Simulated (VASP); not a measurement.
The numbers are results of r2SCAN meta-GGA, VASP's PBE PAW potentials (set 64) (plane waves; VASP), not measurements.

The input files of a VASP run:

File POSCAR:
```
Na(110) slab
1
    3.6690083103     0.0000000000    -0.0000000000
   -1.2230027701     3.4591739826    -0.0000000000
    0.0000000000    -0.0000000000    23.9048262901
Na
3
Direct
  0.5000000000   0.5000000000   0.3746810000
  0.0000000000   0.0000000000   0.5000000000
  0.5000000000   0.5000000000   0.6253190000
```

### KPOINTS
```
Automatic mesh
0
Gamma
8 8 1
0 0 0
```

**INCAR**
```
SYSTEM = Na(110) slab
PREC = Normal
ENCUT = 400
EDIFF = 1E-5
NELM = 100
ALGO = Normal
LREAL = .FALSE.
LASPH = .TRUE.
ISMEAR = 1
SIGMA = 0.1
METAGGA = R2SCAN
LMIXTAU = .TRUE.
LWAVE = .TRUE.
LCHARG = .FALSE.
NELMIN = 4
LDIPOL = .TRUE.
IDIPOL = 3
DIPOL = 0.5 0.5 0.5
IBRION = 2
ISIF = 2
NSW = 50
EDIFFG = -0.03
```

POTCAR, in this order: Na_pv (PBE.64 set). Program: vasp_std.

The run wrote:

**OSZICAR**
```
...
DAV:  58    -0.103164299950E+02    0.97173E-04   -0.29701E-07   348   0.898E-03    0.813E-03
DAV:  59    -0.103167810991E+02   -0.35110E-03   -0.17335E-06   372   0.160E-02    0.807E-03
DAV:  60    -0.103167644375E+02    0.16662E-04   -0.13195E-07   294   0.508E-03    0.793E-03
DAV:  61    -0.103163423258E+02    0.42211E-03   -0.12743E-04   588   0.160E-01    0.109E-02
DAV:  62    -0.103146052674E+02    0.17371E-02   -0.76905E-05   588   0.101E-01    0.127E-02
DAV:  63    -0.103129474707E+02    0.16578E-02   -0.28054E-05   438   0.619E-02    0.128E-02
DAV:  64    -0.103134188678E+02   -0.47140E-03   -0.45369E-06   420   0.231E-02    0.117E-02
DAV:  65    -0.103116618053E+02    0.17571E-02   -0.28760E-05   420   0.612E-02    0.106E-02
DAV:  66    -0.103106681019E+02    0.99370E-03   -0.59026E-05   588   0.914E-02    0.700E-03
DAV:  67    -0.103129117710E+02   -0.22437E-02   -0.39551E-05   420   0.647E-02    0.615E-03
DAV:  68    -0.103111768388E+02    0.17349E-02   -0.40838E-05   420   0.647E-02    0.703E-03
DAV:  69    -0.103112114474E+02   -0.34609E-04   -0.16857E-06   366   0.217E-02    0.695E-03
DAV:  70    -0.103120489017E+02   -0.83745E-03   -0.89694E-06   420   0.291E-02    0.696E-03
DAV:  71    -0.103112691791E+02    0.77972E-03   -0.14814E-05   420   0.483E-02    0.728E-03
DAV:  72    -0.103112848050E+02   -0.15626E-04   -0.88663E-07   294   0.158E-02    0.723E-03
DAV:  73    -0.103115871148E+02   -0.30231E-03   -0.61485E-07   348   0.782E-03    0.705E-03
DAV:  74    -0.103115601634E+02    0.26951E-04   -0.11761E-07   348   0.499E-03    0.703E-03
DAV:  75    -0.103112604652E+02    0.29970E-03   -0.16383E-06   384   0.201E-02    0.727E-03
DAV:  76    -0.103221923593E+02   -0.10932E-01   -0.11173E-03   594   0.376E-01    0.551E-03
DAV:  77    -0.103210346801E+02    0.11577E-02   -0.29186E-05   444   0.624E-02    0.744E-03
DAV:  78    -0.103167936813E+02    0.42410E-02   -0.16911E-04   594   0.153E-01    0.917E-03
DAV:  79    -0.103141734321E+02    0.26202E-02   -0.67614E-05   600   0.972E-02    0.968E-03
DAV:  80    -0.103150987817E+02   -0.92535E-03   -0.11187E-05   420   0.396E-02    0.882E-03
DAV:  81    -0.103221916584E+02   -0.70929E-02   -0.48243E-04   594   0.258E-01    0.486E-03
DAV:  82    -0.103214255363E+02    0.76612E-03   -0.77353E-06   432   0.296E-02    0.527E-03
DAV:  83    -0.103212952785E+02    0.13026E-03   -0.12687E-06   390   0.180E-02    0.494E-03
DAV:  84    -0.103210962285E+02    0.19905E-03   -0.63111E-07   342   0.113E-02    0.496E-03
DAV:  85    -0.103203992394E+02    0.69699E-03   -0.47673E-06   420   0.272E-02    0.501E-03
DAV:  86    -0.103176373188E+02    0.27619E-02   -0.97420E-05   588   0.123E-01    0.636E-03
DAV:  87    -0.103165577025E+02    0.10796E-02   -0.97050E-06   456   0.395E-02    0.603E-03
DAV:  88    -0.103170379607E+02   -0.48026E-03   -0.29426E-06   420   0.172E-02    0.539E-03
DAV:  89    -0.103172038496E+02   -0.16589E-03   -0.80432E-07   336   0.163E-02    0.659E-03
DAV:  90    -0.103154163365E+02    0.17875E-02   -0.32593E-05   420   0.671E-02    0.786E-03
DAV:  91    -0.103146776618E+02    0.73867E-03   -0.20870E-05   420   0.660E-02    0.741E-03
DAV:  92    -0.103124804806E+02    0.21972E-02   -0.47764E-05   426   0.826E-02    0.641E-03
DAV:  93    -0.103141140757E+02   -0.16336E-02   -0.25478E-05   420   0.448E-02    0.621E-03
DAV:  94    -0.103113723512E+02    0.27417E-02   -0.65640E-05   420   0.873E-02    0.656E-03
DAV:  95    -0.103087690248E+02    0.26033E-02   -0.83081E-05   600   0.112E-01    0.743E-03
DAV:  96    -0.103068244148E+02    0.19446E-02   -0.39085E-05   456   0.717E-02    0.856E-03
DAV:  97    -0.103071136824E+02   -0.28927E-03   -0.25589E-06   438   0.188E-02    0.841E-03
DAV:  98    -0.103049526013E+02    0.21611E-02   -0.50940E-05   420   0.818E-02    0.981E-03
DAV:  99    -0.103055741163E+02   -0.62151E-03   -0.63283E-06   420   0.272E-02    0.916E-03
DAV: 100    -0.103035541315E+02    0.20200E-02   -0.47162E-05   420   0.759E-02
   1 F= -.10303554E+02 E0= -.10303525E+02  d E =-.103036E+02
       N       E                     dE             d eps       ncg     rms          rms(c)
DAV:   1    -0.103032498531E+02    0.23243E-02   -0.38737E-02   660   0.146E+00    0.123E-02
DAV:   2    -0.103042124799E+02   -0.96263E-03   -0.11250E-03   594   0.354E-01    0.470E-03
DAV:   3    -0.102998684434E+02    0.43440E-02   -0.66506E-04   588   0.266E-01    0.369E-03
DAV:   4    -0.102989761994E+02    0.89224E-03   -0.31755E-05   468   0.621E-02    0.359E-03
DAV:   5    -0.102991063282E+02   -0.13013E-03   -0.30631E-05   420   0.651E-02    0.355E-03
DAV:   6    -0.102948713997E+02    0.42349E-02   -0.28886E-04   588   0.160E-01    0.336E-03
DAV:   7    -0.102912333373E+02    0.36381E-02   -0.34054E-04   612   0.158E-01    0.244E-03
DAV:   8    -0.102912298078E+02    0.35295E-05   -0.42651E-06   492   0.163E-02
   2 F= -.10291230E+02 E0= -.10291166E+02  d E =0.123243E-01
       N       E                     dE             d eps       ncg     rms          rms(c)
DAV:   1    -0.102902767905E+02    0.95655E-03   -0.34877E-01   648   0.436E+00    0.276E-02
DAV:   2    -0.103025565414E+02   -0.12280E-01   -0.10475E-02   594   0.992E-01    0.807E-03
DAV:   3    -0.102954413495E+02    0.71152E-02   -0.29360E-03   588   0.547E-01    0.634E-03
DAV:   4    -0.102927100449E+02    0.27313E-02   -0.84603E-04   588   0.298E-01    0.546E-03
DAV:   5    -0.102927217359E+02   -0.11691E-04   -0.15503E-04   612   0.137E-01    0.456E-03
DAV:   6    -0.102902802512E+02    0.24415E-02   -0.22145E-04   420   0.991E-02    0.184E-03
DAV:   7    -0.102884056716E+02    0.18746E-02   -0.27536E-04   600   0.123E-01    0.171E-03
DAV:   8    -0.102885359048E+02   -0.13023E-03   -0.30915E-05   480   0.530E-02    0.262E-03
DAV:   9    -0.102874049046E+02    0.11310E-02   -0.19037E-04   420   0.958E-02    0.179E-03
DAV:  10    -0.102873859189E+02    0.18986E-04   -0.34678E-06   516   0.240E-02    0.178E-03
DAV:  11    -0.102871664416E+02    0.21948E-03   -0.39514E-05   420   0.563E-02    0.173E-03
DAV:  12    -0.102873628236E+02   -0.19638E-03   -0.21240E-05   420   0.372E-02    0.269E-03
DAV:  13    -0.102871233927E+02    0.23943E-03   -0.32836E-04   588   0.120E-01    0.396E-03
DAV:  14    -0.102871971363E+02   -0.73744E-04   -0.14726E-05   420   0.302E-02    0.420E-03
DAV:  15    -0.102871568566E+02    0.40280E-04   -0.58616E-06   426   0.196E-02    0.417E-03
DAV:  16    -0.102871327959E+02    0.24061E-04   -0.63161E-06   426   0.238E-02    0.358E-03
DAV:  17    -0.102871298460E+02    0.29499E-05   -0.20955E-06   420   0.131E-02
   3 F= -.10287130E+02 E0= -.10286978E+02  d E =0.164243E-01
       N       E                     dE             d eps       ncg     rms          rms(c)
DAV:   1    -0.102839423493E+02    0.31904E-02   -0.14013E+00   660   0.875E+00    0.548E-02
DAV:   2    -0.103104853689E+02   -0.26543E-01   -0.38392E-02   600   0.184E+00    0.157E-02
DAV:   3    -0.102961540578E+02    0.14331E-01   -0.95633E-03   588   0.944E-01    0.142E-02
DAV:   4    -0.102928255527E+02    0.33285E-02   -0.31600E-03   588   0.554E-01    0.117E-02
DAV:   5    -0.102930168066E+02   -0.19125E-03   -0.10374E-03   588   0.299E-01    0.954E-03
DAV:   6    -0.102885098479E+02    0.45070E-02   -0.11778E-03   594   0.222E-01    0.442E-03
DAV:   7    -0.102881714645E+02    0.33838E-03   -0.13578E-04   480   0.848E-02    0.359E-03
DAV:   8    -0.102882301223E+02   -0.58658E-04   -0.13876E-05   444   0.388E-02    0.210E-03
DAV:   9    -0.102881317113E+02    0.98411E-04   -0.25323E-05   420   0.432E-02    0.172E-03
DAV:  10    -0.102881216816E+02    0.10030E-04   -0.14113E-04   420   0.939E-02    0.205E-03
DAV:  11    -0.102881328503E+02   -0.11169E-04   -0.37754E-06   438   0.169E-02    0.195E-03
DAV:  12    -0.102881043981E+02    0.28452E-04   -0.92186E-06   420   0.332E-02    0.204E-03
DAV:  13    -0.102881429931E+02   -0.38595E-04   -0.65419E-05   420   0.629E-02    0.193E-03
DAV:  14    -0.102881549290E+02   -0.11936E-04   -0.16576E-05   420   0.411E-02    0.246E-03
DAV:  15    -0.102881584172E+02   -0.34882E-05   -0.30164E-06   444   0.230E-02
   4 F= -.10288158E+02 E0= -.10287820E+02  d E =0.153957E-01
```

File OUTCAR:
```
------------------------ aborting loop because EDIFF is reached ----------------------------------------
  FORCE on cell =-STRESS in cart. coord.  units (eV):
  Direction    XX          YY          ZZ          XY          YZ          ZX
  --------------------------------------------------------------------------------------
  Total       -0.1483130     -0.4685382     -0.3997426     -0.4528668      0.0000000      0.0000000
  in kB       -0.7832188     -2.4742801     -2.1109810     -2.3915222      0.0000000      0.0000000
  external PRESSURE =      -1.7894933 kB  Pullay stress =       0.0000000 kB
  volume of cell :      303.39
      direct lattice vectors                 reciprocal lattice vectors
     3.669008310  0.000000000  0.000000000     0.272553212  0.096362119  0.000000000
    -1.223002770  3.459173983  0.000000000     0.000000000  0.289086356  0.000000000
     0.000000000  0.000000000 23.904826290     0.000000000  0.000000000  0.041832557
 POSITION                                       TOTAL-FORCE (eV/Angst)
 -----------------------------------------------------------------------------------
      1.22300      1.72959      8.93454        -0.000000      0.000000      0.013115
      3.66901      0.00000     11.95241         0.000000      0.000000     -0.000000
      1.22300      1.72959     14.97029         0.000000     -0.000000     -0.013115
 -----------------------------------------------------------------------------------
    total drift:                                0.000000      0.000000      0.000000
  FREE ENERGIE OF THE ION-ELECTRON SYSTEM (eV)
  ---------------------------------------------------
  free  energy   TOTEN  =       -10.2881584172 eV

  energy  without entropy=      -10.2871428439  energy(sigma->0) =      -10.28781989

 reached required accuracy - stopping structural energy minimisation
```
(Selected blocks of OUTCAR.)

### CONTCAR
```
Na(110) slab
   1.00000000000000
     3.6690083103000002    0.0000000000000000    0.0000000000000000
    -1.2230027700999999    3.4591739825999999    0.0000000000000000
     0.0000000000000000    0.0000000000000000   23.9048262901000008
  Na
     3
Direct
     0.5000000000000000    0.5000000000000000    0.3737546868978885
     1.0000000000000000    0.0000000000000000    0.5000000000000000
     0.5000000000000000    0.5000000000000000    0.6262453131021115
```

The cell is a thin slab of three layers with vacuum, built from Na (bcc): (110) face. The first ionic step stopped at NELM = 100 without electronic convergence, so its energy and forces are unreliable, and the rise in energy from it to the later steps is no effect of the relaxation. The later steps reached EDIFF, but the second did so right after changes of about 4 meV between iterations, so differences of a few meV between the steps mean little. With vacuum along z and almost no forces left, the stress along z should be close to zero. The printed ZZ value of -2.1 kB is thus a numerical artefact, and the in-plane stresses, which are of similar size, aren't reliable either.
